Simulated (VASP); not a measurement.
Set up this calculation in VASP 6.6.1, as the native input.

```
Task                   : single point
Functional             : PBEsol
Potentials or basis    : VASP PAW PBE potentials, release 64 (Al, Ga_d, P)
Cutoff                 : 500 eV
k mesh                 : 1 × 1 × 1, shifted
Occupations            : fermi-dirac, width 0.05 eV
Spin                   : no spin polarisation
Dipole correction      : no
Further INCAR settings : LREAL = Auto; ALGO = Normal; EDIFF = 1e-06; NBANDS = 186; ISYM = -1
```

The structure of Al7GaP8 lies in POSCAR:

```
Al7GaP8
1.0
   10.9336978663      0.0000000000      0.0000000000
    0.0000000000     10.9336978663      0.0000000000
    0.0000000000      0.0000000000     10.9336978663
Al Ga P
28 4 32
Direct
    0.9992580000      0.9999780000      0.9999350000
    0.9998760000      0.9997540000      0.4999080000
    0.9997810000      0.4997880000      0.9999060000
    0.9998660000      0.4997880000      0.5000260000
    0.4998980000      0.9998480000      0.4994290000
    0.4998560000      0.4994220000      0.0001830000
    0.4996960000      0.4997220000      0.4999500000
    0.2502690000      0.2493260000      0.0001210000
    0.2501960000      0.2496690000      0.4998110000
    0.2500850000      0.7500770000      0.9997320000
    0.2498490000      0.7497110000      0.4998190000
    0.7497970000      0.2495880000      0.4999540000
    0.7494480000      0.7502070000      0.0000850000
    0.7499360000      0.7501690000      0.4997930000
    0.2500740000      0.9999370000      0.2496200000
    0.2498220000      0.9994600000      0.7500000000
    0.2500440000      0.4995650000      0.2499250000
    0.2496070000      0.4996070000      0.7500180000
    0.7492300000      0.9999490000      0.7501950000
    0.7496670000      0.4996880000      0.2499810000
    0.7495700000      0.4995780000      0.7502230000
    0.9998560000      0.2496130000      0.2499180000
    0.9995860000      0.2496970000      0.7502660000
    0.9996650000      0.7499910000      0.2498200000
    0.9996870000      0.7496640000      0.7498450000
    0.4999970000      0.2494560000      0.7503930000
    0.4999810000      0.7501200000      0.2495520000
    0.4995460000      0.7498540000      0.7500510000
    0.5003250000      0.0004220000      0.0004460000
    0.7498500000      0.2498990000      0.0007320000
    0.7498350000      0.0003420000      0.2498640000
    0.5005670000      0.2497140000      0.2499640000
    0.1247470000      0.1247690000      0.1248840000
    0.1250180000      0.1249560000      0.6251760000
    0.1250950000      0.6249770000      0.1249880000
    0.1249670000      0.6248360000      0.6250510000
    0.6249930000      0.1249190000      0.1250910000
    0.6247040000      0.1248310000      0.6248760000
    0.6249310000      0.6247580000      0.1250350000
    0.6250280000      0.6250410000      0.6249740000
    0.3752730000      0.3742440000      0.1252890000
    0.3750750000      0.3747660000      0.6253860000
    0.3752340000      0.8752420000      0.1246200000
    0.3749630000      0.8748610000      0.6247360000
    0.8749200000      0.3748700000      0.1252170000
    0.8748770000      0.3749240000      0.6251150000
    0.8743690000      0.8752180000      0.1251780000
    0.8748320000      0.8751430000      0.6252830000
    0.3752520000      0.1249730000      0.3744100000
    0.3750410000      0.1242810000      0.8751860000
    0.3751180000      0.6249900000      0.3747970000
    0.3748950000      0.6245410000      0.8750680000
    0.8748660000      0.1248300000      0.3749410000
    0.8741290000      0.1250830000      0.8753440000
    0.8750320000      0.6248860000      0.3750210000
    0.8747540000      0.6249910000      0.8752120000
    0.1250340000      0.3748610000      0.3751580000
    0.1250110000      0.3746350000      0.8753520000
    0.1250340000      0.8749110000      0.3748140000
    0.1245240000      0.8748660000      0.8750900000
    0.6249230000      0.3747130000      0.3751140000
    0.6250340000      0.3743260000      0.8755170000
    0.6251530000      0.8751940000      0.3744430000
    0.6243100000      0.8750710000      0.8752600000
```

The input as run:

INCAR

```
PREC = Accurate
ENCUT = 500
EDIFF = 1E-6
ISMEAR = -1
SIGMA = 0.05
LREAL = Auto
LASPH = T
NELM = 120
ALGO = Normal
ISIF = 2
LWAVE = F
LCHARG = F
GGA = PS
NBANDS = 186
ISYM = -1
GGA_COMPAT = F
```

KPOINTS

```
explicit points
1
Reciprocal
  0.25000000   0.25000000   0.25000000 1
```

Potentials or basis: VASP PAW PBE potentials, release 64 (Al, Ga_d, P).

Command:

```bash
$ cat potpaw_PBE.64/Al/POTCAR potpaw_PBE.64/Ga_d/POTCAR potpaw_PBE.64/P/POTCAR > POTCAR
$ mpirun -np 1 vasp_std > vasp.out
```

Results of the run:

The pressure is 0.0 GPa, the largest force is 0.018 eV/Å and the band gap on the k mesh is 2.06 eV.

Caveat: the PAW data sets were made with another functional, which shifts forces and pressure a little; a shifted mesh leaves out Γ, where band edges can lie.

Wall time 4.3 min on 1 thread of Intel(R) Xeon(R) 6975P-C (Granite Rapids), on a shared host, peak memory 1 GiB.
